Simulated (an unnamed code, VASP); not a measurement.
# Cross-check of SrCl2 (1T-SrCl2, 1 layer) between VASP and the unnamed code, part 2 of 2

Wanted: the spread between two codes on one cell, functional and k mesh. Of the first pair: The structure shown is the start of the unnamed-code relaxation below; VASP solves that cell, so the two are compared at the walk's first step.

VASP 6.6.1 and the unnamed code.

So far: The structure; the unnamed code: relaxation, PBE.

## 3. VASP: single point, PBE, start cell, pair 1

Level of this step: PBE; plane waves and PAW (Cl, Sr_sv) (VASP).

The same cell, functional, mesh and smearing now go to VASP, with its own data sets.

Lines of VASP's logs that name or quote its potential files are left out.

INCAR reads:

```
SYSTEM = SrCl2
PREC = Accurate
ENCUT = 400
EDIFF = 1E-06
NELM = 120
ISMEAR = -1
SIGMA = 0.05
LREAL = .FALSE.
ALGO = Normal
GGA = PE
NBANDS = 18
LORBIT = 11
LWAVE = .FALSE.
LCHARG = .FALSE.
ISIF = 2
LDIPOL = .TRUE.
IDIPOL = 3
DIPOL = 0.5 0.5 0.5
LVHAR = .TRUE.
LASPH = .TRUE.
GGA_COMPAT = .FALSE.
EFERMI = MIDGAP
NELMDL = -8
```

POSCAR reads:

```
SrCl2
1.0
    4.0080650000      0.0000000000      0.0000000000
   -2.0040320000      3.4710860000      0.0000000000
    0.0000000000      0.0000000000     18.4708470000
Cl Sr
2 1
Direct
    0.6666665484      0.3333334294      0.4060452669
    0.3333332022      0.6666665706      0.5939547331
    0.0000000000      0.0000000000      0.4999999729
```

KPOINTS reads:

```
Automatic mesh
0
Gamma
12 12 1
0 0 0
```

Potentials, in the order of the species: Cl and Sr_sv (PBE family, release 64).

Command:

```
mpirun -np 1 vasp_std
```

Numbers of over 12 decimals in the logs are rounded to 6 here.

Output:

```text
[banner, memory and clock lines left out]
running    1 mpi-ranks, on    1 nodes
 distrk:  each k-point on    1 cores,    1 groups
 distr:  one band on    1 cores,    1 groups

 POSCAR found type information on POSCAR ClSr
 POSCAR found :  2 types and       3 ions
 LDA part: xc-table for (Slater+PW92), standard interpolation
 POSCAR, INCAR and KPOINTS ok, starting setup
 FFT: planning ... GRIDC
 FFT: planning ... GRID_SOFT
 FFT: planning ... GRID
 WAVECAR not read
 entering main loop
       N       E                     dE             d eps       ncg     rms          rms(c)
DAV:   1     0.163009876792E+03    0.16301E+03   -0.89249E+03   780   0.826E+02
DAV:   2     0.867971570830E+01   -0.15433E+03   -0.14957E+03   906   0.200E+02
DAV:   3    -0.120028388501E+02   -0.20683E+02   -0.20635E+02  1026   0.712E+01
DAV:   4    -0.125912895853E+02   -0.58845E+00   -0.58723E+00  1120   0.116E+01
DAV:   5    -0.126032300789E+02   -0.11940E-01   -0.11937E-01  1060   0.129E+00
DAV:   6    -0.126033874808E+02   -0.15740E-03   -0.15738E-03  1064   0.166E-01
DAV:   7    -0.126033947115E+02   -0.72307E-05   -0.72304E-05  1134   0.257E-02
DAV:   8    -0.126033948405E+02   -0.12898E-06   -0.12888E-06  1040   0.421E-03    0.174E+01
DAV:   9    -0.122748263734E+02    0.32857E+00   -0.74635E-01   856   0.464E+00    0.112E+01
DAV:  10    -0.122906175581E+02   -0.15791E-01   -0.67444E-01   990   0.468E+00    0.111E+00
DAV:  11    -0.122744774308E+02    0.16140E-01   -0.10669E-01   932   0.178E+00    0.709E-01
DAV:  12    -0.122748677939E+02   -0.39036E-03   -0.30305E-03  1016   0.340E-01    0.422E-01
DAV:  13    -0.122750966064E+02   -0.22881E-03   -0.71182E-04  1040   0.161E-01    0.171E-01
DAV:  14    -0.122751792404E+02   -0.82634E-04   -0.32409E-04  1024   0.110E-01    0.345E-02
DAV:  15    -0.122752882716E+02   -0.10903E-03   -0.39962E-05   920   0.354E-02    0.230E-02
DAV:  16    -0.122755185245E+02   -0.23025E-03   -0.11376E-04   910   0.491E-02    0.239E-02
DAV:  17    -0.122756156546E+02   -0.97130E-04   -0.27973E-05   956   0.220E-02    0.109E-02
DAV:  18    -0.122756413694E+02   -0.25715E-04   -0.13416E-05  1018   0.137E-02    0.105E-02
DAV:  19    -0.122756798113E+02   -0.38442E-04   -0.20349E-06  1006   0.612E-03    0.294E-03
DAV:  20    -0.122757113131E+02   -0.31502E-04   -0.88528E-07   774   0.354E-03    0.223E-03
DAV:  21    -0.122757471339E+02   -0.35821E-04   -0.21451E-06   860   0.442E-03    0.253E-03
DAV:  22    -0.122757529213E+02   -0.57874E-05   -0.18104E-07   884   0.159E-03    0.100E-03
DAV:  23    -0.122757557403E+02   -0.28190E-05   -0.97344E-08   772   0.109E-03    0.113E-04
DAV:  24    -0.122757561232E+02   -0.38292E-06   -0.14451E-08   880   0.426E-04
   1 F= -.12275756E+02 E0= -.12275756E+02  d E =0.000000E+00
```

Parts of OUTCAR (step 3):

```text
ion  position               nearest neighbor table
   1  0.667  0.333  0.406-   3 2.89   3 2.89   3 2.89
   2  0.333  0.667  0.594-   3 2.89   3 2.89   3 2.89
   3  0.000  0.000  0.500-   1 2.89   1 2.89   2 2.89   2 2.89   1 2.89   2 2.89

  LATTYP: Found a hexagonal cell.
 ALAT       =     4.0080650000
 C/A-ratio  =     4.6084200231

 Subroutine GETGRP returns: Found 12 space group operations
 (whereof 12 operations were pure point group operations)

The static configuration has the point symmetry D_3d.

 Found     19 irreducible k-points:

   k-points           NKPTS =     19   k-points in BZ     NKDIM =     19   number of bands    NBANDS=     18

   dimension x,y,z NGX =    28 NGY =   28 NGZ =  120
   dimension x,y,z NGXF=    56 NGYF=   56 NGZF=  240

   ENCUT  =  400.0 eV  29.40 Ry    5.42 a.u.   6.54  6.54 30.12*2*pi/ulx,y,z

   NELECT =      24.0000    total number of electrons

 k-points in reciprocal lattice and weights: Automatic mesh
   0.00000000  0.00000000  0.00000000       0.007
   0.08333333 -0.00000000  0.00000000       0.042
   0.16666667  0.00000000  0.00000000       0.042
   0.25000000  0.00000000  0.00000000       0.042
   0.33333333  0.00000000  0.00000000       0.042
   0.41666667  0.00000000  0.00000000       0.042
   0.50000000  0.00000000  0.00000000       0.021
   0.08333333  0.08333333  0.00000000       0.042
   0.16666667  0.08333333  0.00000000       0.083
[...]
0.33333333  0.25000000  0.00000000       0.083
   0.33333333  0.33333333  0.00000000       0.014

 dipolmoment           0.000000      0.000000      0.000005 electrons x Angstroem

 average (electrostatic) potential at core
       1 -98.5946       2 -98.5946       3 -44.0827

 E-fermi :  -3.1511

 k-point     1 :       0.0000    0.0000    0.0000
  band No.  band energies     occupation
    ...
      8      -6.2823      2.00000
      9      -6.2823      2.00000
     10      -6.1635      2.00000
     11      -5.7524      2.00000
     12      -5.7524      2.00000
     13      -0.0005      0.00000
     14       0.9183      0.00000
     15       1.1184      0.00000
     16       1.1184      0.00000
     17       1.7728      0.00000
    ...

 k-point     2 :       0.0833   -0.0000    0.0000
  band No.  band energies     occupation
    ...
      8      -6.4448      2.00000
      9      -6.2815      2.00000
     10      -6.0479      2.00000
     11      -5.8745      2.00000
     12      -5.7793      2.00000
     13       0.1159      0.00000
     14       0.9020      0.00000
     15       1.0668      0.00000
     16       1.2197      0.00000
     17       1.7396      0.00000
    ...

 k-point     3 :       0.1667    0.0000    0.0000
  band No.  band energies     occupation
    ...
      8      -6.6393      2.00000
      9      -6.2838      2.00000
     10      -6.1770      2.00000
     11      -5.9807      2.00000
     12      -5.8468      2.00000
     13       0.3003      0.00000
     14       0.6329      0.00000
     15       1.4214      0.00000
     16       1.5158      0.00000
     17       1.8147      0.00000
    ...

  Total        2.2076777      2.2076775     -1.5191860      0.0000003      0.0000000      0.0000000
  in kB       13.7644641     13.7644632     -9.4718449      0.0000020      0.0000000      0.0000000
  external PRESSURE =       6.0190275 kB  Pullay stress =       0.0000000 kB

  energy-cutoff  :      400.00
  volume of cell :      256.97
      direct lattice vectors                 reciprocal lattice vectors
     4.008065000  0.000000000  0.000000000     0.249496952  0.144047101  0.000000000
    -2.004032000  3.471086000  0.000000000     0.000000000  0.288094274  0.000000000
     0.000000000  0.000000000 18.470847000     0.000000000  0.000000000  0.054139369

 POSITION                                       TOTAL-FORCE (eV/Angst)
 -----------------------------------------------------------------------------------
      2.00403      1.15703      7.50000         0.000000      0.000000      0.426681
      0.00000      2.31406     10.97085        -0.000000     -0.000000     -0.426681
      0.00000      0.00000      9.23542         0.000000     -0.000000      0.000000
 -----------------------------------------------------------------------------------
    total drift:                                0.000988      0.000000      0.000624

  FREE ENERGIE OF THE ION-ELECTRON SYSTEM (eV)
  ---------------------------------------------------
  free  energy   TOTEN  =       -12.2757561232 eV

  energy  without entropy=      -12.2757561232  energy(sigma->0) =      -12.27575612

 vacuum level on the upper side and lower side of the slab         2.606         2.606

 total charge
# of ion       s       p       d       tot
------------------------------------------
    1        1.596   3.554   0.000   5.150
    2        1.596   3.554   0.000   5.150
    3        2.008   5.786   0.196   7.990
--------------------------------------------------
tot          5.200  12.895   0.196  18.291

[... 3 further parts left out ...]
```

## 4. Comparison

Known differences besides the potentials themselves: the cutoff is 420 eV in the unnamed code and 400 eV in VASP. Total energies have different zeros and are not compared.

Forces (eV/Å; atoms numbered as in POSCAR):

```csv
atom,"unnamed code x, y, z","VASP x, y, z"
Cl1,"0.000, 0.000, 0.453","0.000, 0.000, 0.427"
Cl2,"0.000, 0.000, -0.453","0.000, 0.000, -0.427"
Sr3,"0.000, 0.000, 0.000","0.000, 0.000, 0.000"
```

The forces differ by 12 meV/Å r.m.s., which is 6.1 % of the r.m.s. force of 0.201 eV/Å (both taken over all components). Where the cell holds vacuum, a pressure given here is an average over it and none of the material.

## 5. The unnamed code: relaxation, PBE

This run makes the geometry at which the two programs are then compared.

The structure compared here is the end of the unnamed-code relaxation.

This is the run of step 2 again, met here at its other cell.

## 6. VASP: single point, PBE, cell relaxed in part, pair 2

The same cell, functional, mesh and smearing now go to VASP, with its own data sets.

INCAR: that of step 3 with these lines changed.

```diff
@@ -2,3 +2,3 @@
 PREC = Accurate
-ENCUT = 400
+ENCUT = 500
 EDIFF = 1E-06
```

POSCAR reads:

```
SrCl2
1.0
    4.4515389988      0.0000000000      0.0000000000
   -2.2257694994      3.8551458589      0.0000000000
    0.0000000000      0.0000000000     18.4708469102
Cl Sr
2 1
Direct
    0.6666666667      0.3333333333      0.4242259131
    0.3333333333      0.6666666667      0.5757723372
    0.0000000000      0.0000000000      0.5000017496
```

KPOINTS is that of step 3.

Command:

```
mpirun -np 1 vasp_std
```

Output:

```text
[... set-up lines as in an earlier step ...]
 entering main loop
       N       E                     dE             d eps       ncg     rms          rms(c)
DAV:   1     0.179658760293E+03    0.17966E+03   -0.91971E+03   780   0.944E+02
DAV:   2     0.142904369716E+02   -0.16537E+03   -0.16104E+03   928   0.204E+02
DAV:   3    -0.120422044784E+02   -0.26333E+02   -0.26280E+02   958   0.790E+01
DAV:   4    -0.130269159404E+02   -0.98471E+00   -0.98305E+00  1142   0.147E+01
[...]
DAV:  22    -0.126375830591E+02   -0.82019E-05   -0.19999E-07   878   0.147E-03    0.659E-04
DAV:  23    -0.126375900776E+02   -0.70186E-05   -0.31093E-07   754   0.170E-03    0.383E-04
DAV:  24    -0.126375903302E+02   -0.25253E-06   -0.13377E-08   904   0.414E-04
   1 F= -.12637590E+02 E0= -.12637590E+02  d E =0.000000E+00
```

Hardware: 1 MPI rank of AMD EPYC 9R14 (Zen 4), shared host.

OUTCAR, selected parts (step 6):

```text
  Total        0.0252202      0.0252202     -0.0041407      0.0000000      0.0000000      0.0000000
  in kB        0.1274737      0.1274737     -0.0209287      0.0000000      0.0000000      0.0000000
  external PRESSURE =       0.0780062 kB  Pullay stress =       0.0000000 kB

 POSITION                                       TOTAL-FORCE (eV/Angst)
 -----------------------------------------------------------------------------------
      2.22577      1.28505      7.83581         0.000000      0.000000     -0.011552
     -0.00000      2.57010     10.63500        -0.000000     -0.000000      0.011552
      0.00000      0.00000      9.23546        -0.000000      0.000000      0.000000
 -----------------------------------------------------------------------------------
    total drift:                               -0.000000      0.000000      0.003198

  FREE ENERGIE OF THE ION-ELECTRON SYSTEM (eV)
  ---------------------------------------------------
  free  energy   TOTEN  =       -12.6375903302 eV

  energy  without entropy=      -12.6375903302  energy(sigma->0) =      -12.63759033

[... 1 part as in an earlier step ...]

[... 2 further parts left out ...]
[key lines of the parts left out:]
E-fermi :  -3.0212
```

## 7. Side by side

What differs besides the data sets and the points named for the pairs above, as far as they apply: the cutoff is 420 eV in the unnamed code and 500 eV in VASP; the unnamed code's pressure holds a Pulay correction, VASP's none. Total energies have different zeros and are not compared.

Compared:

```csv
quantity,unnamed code,VASP,difference
pressure (GPa),-0.01,0.01,-0.02
gap on the k mesh (eV),5.765,5.762,+0.003
```

The largest component of a force difference here is 21 meV/Å. A gap on the mesh is an upper bound, since the band edges may lie between its points. Where the cell holds vacuum, a pressure given here is an average over it and none of the material.

## 8. Results

```yaml
r_m_s_force_difference_single_point_pbe_start_cell_pair_1: 6.1 % of the r.m.s. force
difference_in_gap_on_the_k_mesh_single_point_pbe_cell_relaxed_in_part_pair_2: 0.0030 eV
r_m_s_force_difference_single_point_pbe_cell_relaxed_in_part_pair_2: 9.7 meV/Å
```

In words: The r.m.s. force difference is 6.1 % of the r.m.s. force (single point, PBE, start cell, pair 1), beyond the 3 % picked in this series as the mark of a large difference. What causes the difference of the single point, PBE, start cell, pair 1 pair stays open here. Such differences can come from data sets, numerical settings and the points named under the comparisons, not from the functional's error against experiment.

[Lines on the potential files, build, host, timing and source positions are cut from VASP's logs without a mark.]

[Logs are printed without paths, hosts, clocks, repeated set-up lines and the standing remarks that a program may print on its own settings, such as how far it seeks lower states.]

[Hosts, paths, dates, database ids (printed as entryN), source tags and the programs' standing remarks are cut or masked in the printed files.]

[VASP runs that did not converge can be left out without a line of their own.]
